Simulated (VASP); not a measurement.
Computed with rev-vdW-DF2, VASP's PBE PAW potentials (set 64) (plane waves; VASP 6.6.1).

VASP ran on this input.

**KPOINTS**
```
Automatic mesh
0
Gamma
8 8 8
0 0 0
```

INCAR:
```
LCHARG=.FALSE.
SYSTEM=AuAl2
EDIFFG=-0.02
LWAVE=.FALSE.
ALGO=Normal   ! blocked Davidson
EDIFF=1E-6   ! SCF stop (eV)
LUSE_VDW=.TRUE.
NELM=100   ! most electronic steps
LREAL=.FALSE.   ! projection in real space or not
LMAXMIX=6   ! l cut-off of mixed one-centre charges
PARAM2=0.7114
AGGAC=0.0
ZAB_VDW=-1.8867
SIGMA=0.1
PREC=Accurate
LASPH=.TRUE.
NSW=60
IBRION=2   ! conjugate gradients
ISIF=3   ! ions, shape and volume
PARAM1=0.1234568
GGA=MK
ISMEAR=1   ! Methfessel-Paxton
ENCUT=520
```

File POSCAR:
```
AuAl2
1.0
  0.0000000000   3.0000000000   3.0000000000
  3.0000000000   0.0000000000   3.0000000000
  3.0000000000   3.0000000000   0.0000000000
Al Au
2 1
Cart
  1.5000000000   1.5000000000   1.5000000000
  4.5000000000   4.5000000000   4.5000000000
  0.0000000000   0.0000000000   0.0000000000
```

POTCAR, in this order: Al Au (PBE.64 set). Program: vasp_std.

Output

### OSZICAR
```
       N       E                     dE             d eps       ncg     rms          rms(c)
DAV:   1     0.645195299674E+02    0.64520E+02   -0.71168E+03   736   0.117E+03
DAV:   2    -0.691696294628E+01   -0.71436E+02   -0.66364E+02   800   0.201E+02
DAV:   3    -0.886894550597E+01   -0.19520E+01   -0.19231E+01   864   0.335E+01
DAV:   4    -0.888611953426E+01   -0.17174E-01   -0.17160E-01   836   0.366E+00
DAV:   5    -0.888640490283E+01   -0.28537E-03   -0.28536E-03   868   0.499E-01    0.902E+00
DAV:   6    -0.772976173782E+01    0.11566E+01   -0.63374E+00   792   0.284E+01    0.387E+00
DAV:   7    -0.766048048250E+01    0.69281E-01   -0.28593E-01   756   0.635E+00    0.181E+00
DAV:   8    -0.763419427043E+01    0.26286E-01   -0.26433E-02   828   0.134E+00    0.390E-01
DAV:   9    -0.763334405502E+01    0.85022E-03   -0.33611E-03   784   0.696E-01    0.178E-01
DAV:  10    -0.763346331250E+01   -0.11926E-03   -0.21827E-04   776   0.134E-01    0.332E-02
DAV:  11    -0.763345776150E+01    0.55510E-05   -0.81091E-06   868   0.265E-02    0.138E-02
DAV:  12    -0.763345802217E+01   -0.26067E-06   -0.13327E-06   548   0.101E-02
   1 F= -.76334580E+01 E0= -.76328783E+01  d E =-.763346E+01
       N       E                     dE             d eps       ncg     rms          rms(c)
DAV:   1    -0.777107373329E+01   -0.13762E+00   -0.19481E+00   748   0.160E+01    0.262E+00
DAV:   2    -0.763832586496E+01    0.13275E+00   -0.54120E-01   756   0.898E+00    0.863E-01
DAV:   3    -0.763624801857E+01    0.20778E-02   -0.10822E-02   720   0.104E+00    0.497E-01
DAV:   4    -0.763510746629E+01    0.11406E-02   -0.38007E-03   724   0.366E-01    0.491E-02
DAV:   5    -0.763503114073E+01    0.76326E-04   -0.43726E-04   768   0.236E-01    0.507E-02
DAV:   6    -0.763502898821E+01    0.21525E-05   -0.31292E-05   756   0.668E-02    0.801E-03
DAV:   7    -0.763502920137E+01   -0.21317E-06   -0.75934E-07   440   0.104E-02
   2 F= -.76350292E+01 E0= -.76341482E+01  d E =-.157118E-02
       N       E                     dE             d eps       ncg     rms          rms(c)
DAV:   1    -0.766566942651E+01   -0.30640E-01   -0.39087E-01   748   0.714E+00    0.109E+00
DAV:   2    -0.763849657863E+01    0.27173E-01   -0.11932E-01   756   0.421E+00    0.336E-01
DAV:   3    -0.763794627829E+01    0.55030E-03   -0.28289E-03   708   0.579E-01    0.169E-01
DAV:   4    -0.763772808047E+01    0.21820E-03   -0.78880E-04   732   0.173E-01    0.257E-02
DAV:   5    -0.763771529322E+01    0.12787E-04   -0.86861E-05   776   0.109E-01    0.249E-02
DAV:   6    -0.763771703355E+01   -0.17403E-05   -0.59624E-06   720   0.271E-02    0.389E-03
DAV:   7    -0.763771692040E+01    0.11315E-06   -0.30189E-07   360   0.553E-03
   3 F= -.76377169E+01 E0= -.76369530E+01  d E =-.425890E-02
```

**OUTCAR**
```
------------------------ aborting loop because EDIFF is reached ----------------------------------------
  FORCE on cell =-STRESS in cart. coord.  units (eV):
  Direction    XX          YY          ZZ          XY          YZ          ZX
  --------------------------------------------------------------------------------------
  Total        0.0050033      0.0050033      0.0050033      0.0000000     -0.0000000      0.0000000
  in kB        0.1462078      0.1462078      0.1462078      0.0000000     -0.0000000      0.0000000
  external PRESSURE =       0.1462078 kB  Pullay stress =       0.0000000 kB
  volume of cell :       54.83
      direct lattice vectors                 reciprocal lattice vectors
     0.000000000  3.015247700  3.015247700    -0.165823856  0.165823856  0.165823856
     3.015247700 -0.000000000  3.015247700     0.165823856 -0.165823856  0.165823856
     3.015247700  3.015247700  0.000000000     0.165823856  0.165823856 -0.165823856
 POSITION                                       TOTAL-FORCE (eV/Angst)
 -----------------------------------------------------------------------------------
      1.50762      1.50762      1.50762         0.000000      0.000000      0.000000
      4.52287      4.52287      4.52287        -0.000000     -0.000000     -0.000000
      0.00000      0.00000      0.00000        -0.000000      0.000000      0.000000
 -----------------------------------------------------------------------------------
    total drift:                                0.000000     -0.000000      0.000000
  FREE ENERGIE OF THE ION-ELECTRON SYSTEM (eV)
  ---------------------------------------------------
  free  energy   TOTEN  =        -7.6377169204 eV

  energy  without entropy=       -7.6354250483  energy(sigma->0) =       -7.63695296

 reached required accuracy - stopping structural energy minimisation
```
(Selected blocks of OUTCAR.)

CONTCAR:
```
AuAl2
   1.00000000000000
     0.0000000000000000    3.0152476996052360    3.0152476996052360
     3.0152476996052360   -0.0000000000000000    3.0152476996052360
     3.0152476996052360    3.0152476996052360    0.0000000000000000
  Al              Au
     2     1
Direct
     0.2500000000000000    0.2500000000000000    0.2500000000000000
     0.7500000000000000    0.7500000000000000    0.7500000000000000
     0.0000000000000000    0.0000000000000000    0.0000000000000000
```

The compound is AuAl2 in the fluorite structure. This run relaxes it. Symmetry was kept, so distortions that lower it aren't found. The start is a generated cell with a cubic lattice constant of 6.0 Å. The electron count is odd and the run is not spin-polarised, which forces a metal.
